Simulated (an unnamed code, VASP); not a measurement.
# Cross-check of TaN (TaN strained to the junction's net) between VASP and the unnamed code

Aim: how closely do two programs agree when they are given the same cell, functional and k mesh? The cell is generated by rule, not measured, and may not be a known phase. The structure shown is the end of the unnamed-code relaxation below.

Program: the unnamed code. Level of theory: plane waves, with VASP 6.6.1 beside it; PBE with D3(BJ). Results are calculated unless marked as measured.

The structure was built from a prototype and need not be the compound's stable phase.

## 1. Set-up

It takes space group R-3m (No. 166, trigonal). The conventional cell has a = 3.253 Å, b = 3.253 Å, c = 7.150 Å, α = 90.00°, β = 90.00°, γ = 120.00°. Nearest to Ta lie 6 N at 2.22 Å. Nearest to N lie 6 Ta at 2.22 Å. Farther neighbours and most contacts between anions are not listed.

Structure file:

```cif
data_structure
_symmetry_space_group_name_H-M 'P 1'
_symmetry_Int_Tables_number 1
_cell_length_a 3.2530
_cell_length_b 3.2530
_cell_length_c 7.1502
_cell_angle_alpha 90.000
_cell_angle_beta 90.000
_cell_angle_gamma 120.000
_cell_volume 65.53
loop_
_atom_site_label
_atom_site_type_symbol
_atom_site_fract_x
_atom_site_fract_y
_atom_site_fract_z
_atom_site_occupancy
Ta1 Ta 0.00000 0.00000 0.00000 1
Ta2 Ta 0.66667 0.33333 0.33333 1
Ta3 Ta 0.33333 0.66667 0.66667 1
N4 N 0.33333 0.66667 0.16667 1
N5 N 0.00000 0.00000 0.50000 1
N6 N 0.66667 0.33333 0.83333 1
```

## 2. The unnamed code: relaxation, PBE with D3(BJ)

The unnamed code runs on its default PAW (the set named soft_2) files.

This run makes the geometry at which the two programs are then compared.

input.yaml

```yaml
crystal:
  lattice:
    - [3.253, 0.0, 0.0]
    - [-1.6265, 2.8171806385, 0.0]
    - [0.0, 0.0, 7.4368966748]
  atoms:
    - { symbol: Ta, position: [0.0, 0.0, 0.0] }
    - { symbol: "N", position: [0.3333333333, 0.6666666667, 0.1666666667] }
    - { symbol: Ta, position: [0.6666666667, 0.3333333333, 0.3333333333] }
    - { symbol: "N", position: [0.0, 0.0, 0.5] }
    - { symbol: Ta, position: [0.3333333333, 0.6666666667, 0.6666666667] }
    - { symbol: "N", position: [0.6666666667, 0.3333333333, 0.8333333333] }
kpoints:
  mp_grid: { grid: [12, 12, 4] }
scf:
  occupations: { method: fermi_dirac, width: 0.1 }
  max_iter: 150
hamiltonian:
  xc: pbe
  dispersion: d3bj
relax:
  f_tol: 0.01
  max_steps: 40
  cell: { fix: [a, b, angles] }
```

Started as:

```console
$ dft run input.yaml --threads 4 --pin off --max-ram 10240MiB --backend cpu --events-out ev --progress --plain --runs-dir out
```

Numbers of over 12 decimals in the logs are rounded to 6 here.

The log of the run:

```text
Engine: dft, aarch64-unknown-linux-gnu
Pseudopotentials: kind: paw
Pseudopotential: Ta, paw, valence charge 13, recommended cutoff 420 eV (normal), Ta.paw
Pseudopotential: N, paw, valence charge 5, recommended cutoff 420 eV (normal), N.paw
Functional definition: PBE
  parameter kappa = 0.804
  parameter beta = 0.066725
  exchange = pbe_x(kappa = kappa, mu = beta*pi^2/3)
  correlation = pbe_c(beta = beta)
Crystal: 6 atoms, lattice volume = 68.154 Å³
Basis set: ecut = 420 eV, 1345 PW (Γ), exchange–correlation on 48×48×100 points (8 copies of the dense FFT grid, shifted against one another)
Bands: 33, of which v1, the nominal top of the filled ones, is band 27 counted from 1 (26 counted from 0)
Symmetry: 36 space group operations
Space group: R-3m (ITA 166), of the structure as read, at distance tolerance 4.1e-5 Å
k-points: 69 of 576
Non-local potential: Ta, projectors of the file, l = 0: 3, l = 1: 2, l = 2: 2, l = 3: 1
Non-local potential: N, projectors of the file, l = 0: 2, l = 1: 2, l = 2: 1
PAW form: soft (Blöchl's): semilocal exchange-correlation on the pseudo side does not see the compensation charge
PAW one-centre angular grid: Ta, 590 points (default); XC on 64 Gauss nodes
PAW one-centre angular grid: N, 110 points (default); XC on 64 Gauss nodes
Initial density: superposition of atomic densities (neutral atoms: chi_scale 0, normalization atom), corrected by the library's trained network
Initial wavefunctions: pseudopotential atomic-orbital guess
Functional: x = pbe(κ = 0.804, μ = 0.219515), c = pbe(β = 0.066725)
SCF iter   1: F=—  HF=-30956.181546 eV  |F-HF|=—  |Δ(HF+E_count)|=         —  Δρ=2.64e-3  dr2=2.54e-3  ethr=1.77e-3  ⟨swp⟩=5.5  Hψ=20111  notcnv=0  defer=13
automatic band count: the SCF goes on with 39 bands, as 33 were too few: the levels above may hold too much charge
preconditioner: auto → Kerker (q_TF=auto, 2.624 Å⁻¹)  [metal: Δε(μ)=0.033 eV  Ē_g=10.397 eV  σ=0.100 eV  W_gap=0.08  n_scr=24 (ndim 8)  ℏωp=24.6 eV  f_vac=0.000  D(μ)=2.92/eV (n_scr^D=24)]
SCF iter   2: F=—  HF=-30956.181363 eV  |F-HF|=—  |Δ(HF+E_count)|=   1.83e-4  Δρ=1.57e-3  dr2=1.04e-3  ethr=4.70e-6  ⟨swp⟩=2.0  Hψ=4808  notcnv=0  defer=10
SCF iter   3: F=—  HF=-30956.181567 eV  |F-HF|=—  |Δ(HF+E_count)|=   2.03e-4  Δρ=2.64e-4  dr2=3.24e-5  ethr=1.92e-6  ⟨swp⟩=2.0  Hψ=3469  notcnv=0  defer=10
SCF iter   4: F=—  HF=-30956.181554 eV  |F-HF|=—  |Δ(HF+E_count)|=   1.27e-5  Δρ=6.52e-5  dr2=2.58e-6  ethr=6.00e-8  ⟨swp⟩=2.0  Hψ=3545  notcnv=0  defer=10
SCF iter   5: F=—  HF=-30956.181554 eV  |F-HF|=—  |Δ(HF+E_count)|=   1.37e-7  Δρ=2.35e-5  dr2=3.60e-7  ethr=4.78e-9  ⟨swp⟩=1.1  Hψ=2676  notcnv=0  defer=10
SCF iter   6: F=-30956.181554 eV  HF=-30956.181554 eV  |F-HF|=4.81e-9  |Δ(HF+E_count)|=   4.06e-8  Δρ=4.97e-6  dr2=1.54e-8  ethr=1.85e-10  ⟨swp⟩=4.0  Hψ=7844  notcnv=0
SCF 1 converged in 6 iterations: F = -30956.181554 eV  dr2 = 1.54e-8
  greatest PAW one-centre occupation: 0.999 electrons in one spin orbital (limit 2), on the Ta atom at site 4 (counted from 0), in its partial waves of l = 0
relax step   1: F+E_penalty+E_count = -30956.18155405 eV  Δ(F+E_penalty+E_count) = +0.000e0 eV  max|allowed force component| = 4.893e-26 eV/Å  Δτ_max = 0.0000 Å  P = -21.636 GPa  Ω = 68.154 Å³  fix = [a, b, alpha, beta, gamma]  reactions: a -24.758, b -24.758 GPa  (6 SCF iters, dr2 threshold 1.00e-7 eV, accepted)
[...]
relax step   5: F+E_penalty+E_count = -30956.31249186 eV  Δ(F+E_penalty+E_count) = +5.426e-3 eV  max|allowed force component| = 9.210e-28 eV/Å  Δτ_max = 0.0000 Å  P = -10.916 GPa  Ω = 65.568 Å³  fix = [a, b, alpha, beta, gamma]  reactions: a -16.233, b -16.233 GPa  stress off target by 2.82e-1 GPa on what of the cell is left free  SCF on the basis re-selected at this cell (its energy is not comparable with the rows above)  (6 SCF iters)
[...]
relax step   6: F+E_penalty+E_count = -30956.31265346 eV  Δ(F+E_penalty+E_count) = -1.616e-4 eV  max|allowed force component| = 1.903e-26 eV/Å  Δτ_max = 0.0000 Å  P = -10.724 GPa  Ω = 65.527 Å³  energy of the carried Pulay correction = +1.248e-4 eV  fix = [a, b, alpha, beta, gamma]  reactions: a -16.084, b -16.084 GPa  (6 SCF iters, dr2 threshold 1.98e-7 eV, accepted)
[...]
relax step   7: F+E_penalty+E_count = -30956.31256743 eV  Δ(F+E_penalty+E_count) = +8.604e-5 eV  max|allowed force component| = 2.875e-28 eV/Å  Δτ_max = 0.0000 Å  P = -10.726 GPa  Ω = 65.527 Å³  fix = [a, b, alpha, beta, gamma]  reactions: a -16.085, b -16.085 GPa  stress off target by 8.01e-3 GPa on what of the cell is left free  SCF on the basis re-selected at this cell (its energy is not comparable with the rows above)  (7 SCF iters)
basis re-selected at this cell: Δ(F+E_penalty+E_count) = +8.604e-5 eV, ΔP = -0.002 GPa vs the last step (what re-selecting the basis moved, of the pressure what is left beyond the Pulay correction that the steps carried, after the strain that the cell walked since its last selection, with what the two solves' SCF thresholds leave and, on support functions, any second-order correction that the steps lacked; it is no m [...]
SCF converged after 7 iterations
Free energy (F): -30956.312567 eV
Harris-Foulkes:  -30956.312567 eV  (|F-HF|=1.09e-11)
Internal energy: -30956.220131 eV  (E = F + TS)
E sigma→0 (E₀):  -30956.266349 eV
Entropy (-TS):   -0.092437 eV (-15.406 meV/atom)
Fermi energy:    20.988116 eV
--- Per-component energies (eV) ---
  E_band       = -162.543679
  E_kinetic    = 1497.925690
  E_local      = -1801.481437  (includes V_loc(G=0)·N_el)
  E_nonlocal   = 179.105686
  E_hartree    = 602.484476
  E_xc         = -838.910269
  E_vxc        = -845.984332  (∫ρ·V_xc dr)
  E_paw        = -25572.134000  (= ΣΔE_a)
  E_vpaw       = -397.079020  (= ΣTr[D̂ρ^β])
  E_aug_tail   = 0.000782  (compensation charges beyond the density's cutoff)
  E_ewald      = -5020.455043
  E_disp       = -2.756015  (pairwise vdW)
  E_smearing   = -0.092437  (= −TS)
  E_closure    = -0.000000  (closes the sum)
  Σ components = -30956.312567   (vs F -30956.312567, Δ=0.00e0)
--- Forces (eV/Å), atoms counted from 1 ---
  atom   1  Ta    -0.00000000     0.00000000     0.00000000
  atom   2  N      0.00000000     0.00000000     0.00000000
  atom   3  Ta     0.00000000    -0.00000000     0.00000000
  atom   4  N      0.00000000    -0.00000000     0.00000000
  atom   5  Ta    -0.00000000     0.00000000     0.00000000
  atom   6  N      0.00000000     0.00000000    -0.00000000
  max |Σ_I F_I| component: 4.29e-28 eV/Å
--- Stress (GPa, compression-positive) ---
      -16.084609       0.000000      -0.000000
       -0.000000     -16.084609       0.000000
        0.000000       0.000000      -0.008007
  P = ⅓ Tr σ = -10.7257 GPa (-107.257 kbar)
--- Relaxed structure (5 steps of the walk, 5 accepted, 2 SCFs on fresh bases) ---
  F+E_penalty+E_count = -30956.31256743 eV   max|allowed force component| = 2.875e-28 eV/Å   (the final SCF, on the basis selected at the relaxed cell)
  cell:  # Å, volume = 65.5266 Å³
    - [3.253000, 0, 0]
    - [-1.626500, 2.817181, 0]
    - [0, 0, 7.150211]
  atoms:
    - { symbol: Ta, position: [0, 0, 0] }
    - { symbol: N, position: [0.333333, 0.666667, 0.166667] }
    - { symbol: Ta, position: [0.666667, 0.333333, 0.333333] }
    - { symbol: N, position: [0, 0, 0.500000] }
    - { symbol: Ta, position: [0.333333, 0.666667, 0.666667] }
    - { symbol: N, position: [0.666667, 0.333333, 0.833333] }
```

Run time: 12 s. Hardware: 4 threads of Arm Neoverse V2, shared host; peak memory 0.47 GiB.

In the SCF lines HF is the Harris–Foulkes energy and dr2 the Hartree energy of the density residual, in eV; the loop may stop once dr2 is under the threshold and the program's other checks hold. Hψ counts applications of the Hamiltonian.

## 3. VASP: single point, PBE with D3(BJ)

The same cell, functional, mesh and smearing now go to VASP, with its own data sets.

Lines of VASP's logs that name or quote its potential files are left out.

INCAR

```
SYSTEM = TaN
PREC = Accurate
ENCUT = 600
EDIFF = 1E-06
NELM = 120
ISMEAR = -1
SIGMA = 0.1
LREAL = .FALSE.
ALGO = Normal
GGA = PE
IVDW = 12
NBANDS = 30
LASPH = .TRUE.
LORBIT = 11
LWAVE = .FALSE.
LCHARG = .FALSE.
ISIF = 2
GGA_COMPAT = .FALSE.
KPAR = 2
```

POSCAR

```
TaN
1.0
    3.2530000000      0.0000000000      0.0000000000
   -1.6265000000      2.8171806385      0.0000000000
    0.0000000000      0.0000000000      7.1502106042
Ta N
3 3
Direct
    0.0000000000      0.0000000000      0.0000000000
    0.6666666667      0.3333333333      0.3333333333
    0.3333333333      0.6666666667      0.6666666667
    0.3333333333      0.6666666667      0.1666666667
    0.0000000000      0.0000000000      0.5000000000
    0.6666666667      0.3333333333      0.8333333333
```

KPOINTS

```
Automatic mesh
0
Gamma
12 12 4
0 0 0
```

PAW data sets: Ta_pv and N (PBE family, release 64).

Started as:

```console
$ mpirun -np 2 vasp_std
```

The log of the run:

```text
[banner, memory and clock lines left out]
running    2 mpi-ranks, on    1 nodes
 distrk:  each k-point on    1 cores,    2 groups
 distr:  one band on    1 cores,    1 groups

 POSCAR found type information on POSCAR TaN
 POSCAR found :  2 types and       6 ions
 LDA part: xc-table for (Slater+PW92), standard interpolation
 POSCAR, INCAR and KPOINTS ok, starting setup
 FFT: planning ... GRIDC
 FFT: planning ... GRID_SOFT
 FFT: planning ... GRID
 WAVECAR not read
 entering main loop
       N       E                     dE             d eps       ncg     rms          rms(c)
DAV:   1     0.477762757939E+03    0.47776E+03   -0.28794E+04  4140   0.188E+03
DAV:   2    -0.422415738963E+02   -0.52000E+03   -0.50400E+03  4708   0.518E+02
DAV:   3    -0.736258663094E+02   -0.31384E+02   -0.30414E+02  5212   0.119E+02
DAV:   4    -0.743908915752E+02   -0.76503E+00   -0.74831E+00  5378   0.167E+01
DAV:   5    -0.744070735529E+02   -0.16182E-01   -0.16122E-01  5308   0.186E+00    0.391E+01
DAV:   6    -0.655973492026E+02    0.88097E+01   -0.54685E+01  5234   0.404E+01    0.173E+01
DAV:   7    -0.653626828150E+02    0.23467E+00   -0.26846E+00  5008   0.910E+00    0.916E+00
DAV:   8    -0.653074129267E+02    0.55270E-01   -0.27421E-01  4954   0.364E+00    0.761E-01
DAV:   9    -0.652972296121E+02    0.10183E-01   -0.57631E-02  5212   0.113E+00    0.232E-01
DAV:  10    -0.652972501997E+02   -0.20588E-04   -0.53617E-03  5394   0.541E-01    0.104E-01
DAV:  11    -0.652970019441E+02    0.24826E-03   -0.89196E-04  5198   0.170E-01    0.244E-02
DAV:  12    -0.652969995584E+02    0.23858E-05   -0.83753E-05  5378   0.528E-02    0.498E-03
DAV:  13    -0.652969989958E+02    0.56263E-06   -0.10927E-06  3560   0.693E-03
   1 F= -.68052171E+02 E0= -.68005841E+02  d E =-.926612E-01
```

From OUTCAR (step 3):

```text
ion  position               nearest neighbor table
   1  0.000  0.000  0.000-   4 2.22   6 2.22   4 2.22   6 2.22   6 2.22   4 2.22   2 3.03   3 3.03
                             3 3.03   2 3.03   3 3.03   2 3.03
   2  0.667  0.333  0.333-   4 2.22   4 2.22   5 2.22   4 2.22   5 2.22   5 2.22   1 3.03   1 3.03
                             1 3.03   3 3.03   3 3.03   3 3.03
   3  0.333  0.667  0.667-   6 2.22   6 2.22   5 2.22   6 2.22   5 2.22   5 2.22   1 3.03   1 3.03
                             1 3.03   2 3.03   2 3.03   2 3.03
   4  0.333  0.667  0.167-   2 2.22   2 2.22   1 2.22   2 2.22   1 2.22   1 2.22
   5  0.000  0.000  0.500-   2 2.22   3 2.22   3 2.22   2 2.22   2 2.22   3 2.22
   6  0.667  0.333  0.833-   3 2.22   3 2.22   1 2.22   3 2.22   1 2.22   1 2.22

  LATTYP: Found a hexagonal cell.
 ALAT       =     3.2530000000
 C/A-ratio  =     2.1980358451

 Subroutine GETGRP returns: Found 12 space group operations
 (whereof 12 operations were pure point group operations)

The static configuration has the point symmetry D_3d.

 Found     69 irreducible k-points:

   k-points           NKPTS =     69   k-points in BZ     NKDIM =     69   number of bands    NBANDS=     30

   dimension x,y,z NGX =    28 NGY =   28 NGZ =   60
   dimension x,y,z NGXF=    56 NGYF=   56 NGZF=  120

   ENCUT  =  600.0 eV  44.10 Ry    6.64 a.u.   6.50  6.50 14.28*2*pi/ulx,y,z

   NELECT =      48.0000    total number of electrons

 k-points in reciprocal lattice and weights: Automatic mesh
   0.00000000  0.00000000  0.00000000       0.002
   0.08333333  0.00000000  0.00000000       0.010
   0.16666667  0.00000000  0.00000000       0.010
   0.25000000  0.00000000  0.00000000       0.010
   0.33333333  0.00000000  0.00000000       0.010
   0.41666667  0.00000000  0.00000000       0.010
   0.50000000  0.00000000  0.00000000       0.005
   0.08333333  0.08333333  0.00000000       0.010
   0.16666667  0.08333333  0.00000000       0.021
[...]
0.33333333  0.25000000  0.50000000       0.021
   0.33333333  0.33333333  0.50000000       0.003

 average (electrostatic) potential at core
       1 -35.2193       2 -35.2193       3 -35.2193       4 -61.4523       5 -61.4523
       6 -61.4523

 E-fermi :   9.1442

 k-point     1 :       0.0000    0.0000    0.0000
  band No.  band energies     occupation
    ...
     22       6.5672      2.00000
     23       6.5672      2.00000
     24       8.0449      1.99997
     25       9.0566      1.41215
     26       9.0566      1.41215
     27       9.4606      0.08108
     28       9.4607      0.08103
     29       9.9187      0.00087
     30       9.9187      0.00087

 k-point     2 :       0.0833    0.0000    0.0000
  band No.  band energies     occupation
    ...
     22       6.9538      2.00000
     23       7.0330      2.00000
     24       8.2024      1.99984
     25       8.3352      1.99939
     26       8.7673      1.95491
     27       9.4426      0.09635
     28       9.7370      0.00531
     29      10.1450      0.00009
     30      10.3746      0.00001

 k-point     3 :       0.1667    0.0000    0.0000
  band No.  band energies     occupation
    ...
     23       7.3146      2.00000
     24       7.8245      2.00000
     25       8.8977      1.84329
     26       8.9571      1.73322
     27       9.2375      0.56485
     28      10.4899      0.00000
     29      11.2721      0.00000
     30      11.3418      0.00000

 Edisp (eV)   -2.75517

  Total      -6.31075    -6.31075     0.21920     0.00000     0.00000     0.00000
  in kB    -154.30288  -154.30288     5.35958     0.00000     0.00000     0.00000
  external pressure =     -101.08 kB  Pullay stress =        0.00 kB

  energy-cutoff  :      600.00
  volume of cell :       65.53
      direct lattice vectors                 reciprocal lattice vectors
     3.253000000  0.000000000  0.000000000     0.307408546  0.177482407  0.000000000
    -1.626500000  2.817180639  0.000000000     0.000000000  0.354964814  0.000000000
     0.000000000  0.000000000  7.150210604     0.000000000  0.000000000  0.139856020

 POSITION                                       TOTAL-FORCE (eV/Angst)
 -----------------------------------------------------------------------------------
      0.00000      0.00000      0.00000         0.000000      0.000000     -0.000000
      1.62650      0.93906      2.38340        -0.000000      0.000000      0.000000
     -0.00000      1.87812      4.76681        -0.000000      0.000000     -0.000000
     -0.00000      1.87812      1.19170        -0.000000      0.000000     -0.000000
      0.00000      0.00000      3.57511         0.000000      0.000000     -0.000000
      1.62650      0.93906      5.95851         0.000000     -0.000000      0.000000
 -----------------------------------------------------------------------------------
    total drift:                               -0.000000      0.000000      0.000000

  FREE ENERGIE OF THE ION-ELECTRON SYSTEM (eV)
  ---------------------------------------------------
  free  energy   TOTEN  =       -68.0521714939 eV

  energy  without entropy=      -67.9595103293  energy(sigma->0) =      -68.00584091

 total charge
# of ion       s       p       d       tot
------------------------------------------
    1        0.273   6.205   2.410   8.888
    2        0.273   6.205   2.410   8.888
    3        0.273   6.205   2.410   8.888
    4        1.226   2.508   0.000   3.735
    5        1.226   2.508   0.000   3.735
    6        1.226   2.508   0.000   3.735
--------------------------------------------------
tot          4.498  26.139   7.230  37.867

[... 3 further parts left out ...]
```

The run ends at a pressure of -10.11 GPa.

## 4. Comparison

Known differences besides the potentials themselves: the data sets hold 54 valence electrons in the unnamed code (on its default PAW (the set named soft_2) files) and 48 in VASP; the cutoff is 420 eV in the unnamed code and 600 eV in VASP; the unnamed code's pressure holds a Pulay correction, VASP's none. Total energies have different zeros and are not compared.

Both answers:

```
      quantity  unnamed   VASP  difference
pressure (GPa)  -10.73  -10.11       -0.62
```

## 5. Results

| Quantity | Value |
| --- | --- |
| difference in pressure (single point, PBE with D3(BJ)) | -0.62 GPa |

What this shows: The difference in pressure is -0.62 GPa (single point, PBE with D3(BJ)), within the 1 GPa picked in this series as the mark of a large difference. The data sets hold unlike numbers of valence electrons (54 in the unnamed code and 48 in VASP), so part of the differences may come from the potentials. How closely two codes agree says nothing of how well the functional describes the real material.

[Lines on the potential files, build, host, timing and source positions are cut from VASP's logs without a mark.]

[Logs are printed without paths, hosts, clocks, repeated set-up lines and the standing remarks that a program may print on its own settings, such as how far it seeks lower states.]

[Hosts, paths, dates, database ids (printed as entryN), source tags and the programs' standing remarks are cut or masked in the printed files.]

[VASP runs that did not converge can be left out without a line of their own.]
